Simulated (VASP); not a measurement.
```yaml
crystal:
  lattice:
    - [2.73936, 0.00000, 0.00000]
    - [-1.36968, 2.37236, 0.00000]
    - [0.00000, 0.00000, 8.76968]
  atoms:
    - { symbol: Tc, position: [0.01008, 0.98417, 0.00071] }
    - { symbol: Tc, position: [0.98108, 0.02225, 0.50332] }
    - { symbol: Tc, position: [0.30769, 0.63328, 0.26098] }
    - { symbol: Tc, position: [0.70115, 0.36029, 0.73499] }
```

The numbers are results of PBE GGA, VASP's PBE PAW potentials (set 64) (plane waves; VASP), not measurements. Run with 300 eV cut-off, 7×7×2 Γ-centred mesh, Fermi-Dirac smearing of 0.10 eV, potentials Tc_pv.

At this cut-off the stress carries a Pulay error, which pulls relaxed volumes low.

Task: Give the force on each atom (eV/Å).

Result: 
```json
[
 {"atom": "Tc1", "Fx": "-0.111", "Fy": "0.073", "Fz": "0.151"},
 {"atom": "Tc2", "Fx": "0.383", "Fy": "-0.174", "Fz": "-0.610"},
 {"atom": "Tc3", "Fx": "0.085", "Fy": "0.287", "Fz": "-1.696"},
 {"atom": "Tc4", "Fx": "-0.357", "Fy": "-0.185", "Fz": "2.155"}
]
```

Task: Give the stress tensor in GPa (positive for a compressed cell).

Result: 
```
 3.36  -1.09  -1.20
-1.09   5.95  -0.73
-1.20  -0.73   7.54
```
The pressure is its mean diagonal, 5.62 GPa.

The structure comes from a computed database's Tc entry; how it stands against other phases isn't given here. The cell was not relaxed at this level, atoms are displaced from their ideal sites.
